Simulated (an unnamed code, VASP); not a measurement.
# SnBi3O3 in VASP and in the unnamed code

```
CELL_PARAMETERS angstrom
5.49568 0.00000 0.00000
0.00000 5.49568 0.00000
0.00000 0.00000 5.49568
ATOMIC_POSITIONS crystal
Sn 0.00000 0.00000 0.00000
Bi 0.00000 0.50000 0.00000
Bi 0.00000 0.00000 0.50000
Bi 0.50000 0.00000 0.00000
O 0.50000 0.50000 0.00000
O 0.00000 0.50000 0.50000
O 0.50000 0.00000 0.50000
```

Change from the starting cell: species swapped into the Ca3PCl3 type (Pm-3m, No. 221).

Alike in both runs: functional PBE; k mesh 4 × 4 × 4; occupations gaussian, width 0.1 eV; no spin polarisation.

The unnamed code relaxed the structure, and its values are those at the end. VASP's run is a single point on that final structure, the one shown.

|  | VASP | unnamed code |
| --- | --- | --- |
| version | VASP 6.6.1 | unnamed code |
| potentials or method | VASP PAW PBE potentials, release 64 (Sn_d, Bi_d, O) | scalar-relativistic, plane waves, PAW |
| plane-wave cutoff (eV) | 520 | 420 |
| valence electrons in the cell | 77 | 77 |

|  | VASP | unnamed code | unnamed code less VASP |
| --- | --- | --- | --- |
| gap on the k mesh at the Fermi level (eV) | none | none | - |
| pressure (GPa) | 0.2 | 0.3 | +0.09 |

A gap of «none» marks a metal or a gap that the smearing closes.

Caveats: spin-orbit coupling is left out, which moves the levels of the heavy elements; an odd number of electrons without spin polarisation forces a metal; a magnetic or distorted state may lie lower.

Cost of the runs:

|  | VASP | unnamed code |
| --- | --- | --- |
| wall time | not given | 27 s |
| run on | 1 core | 1 thread |
| processor | Intel Xeon Platinum 8488C (Sapphire Rapids) | Arm Neoverse V1 |
| launch command | `mpirun -np 1 vasp_std > vasp.out` | `dft run input.yaml --threads 1 --pin off --max-ram 2048MiB --backend cpu --events-out ev --progress --plain --runs-dir out` |

Each time is that of a single run on a host shared with other jobs, which can slow it. The unnamed code's time covers its whole relaxation, of 5 steps. The unnamed code was a development build.
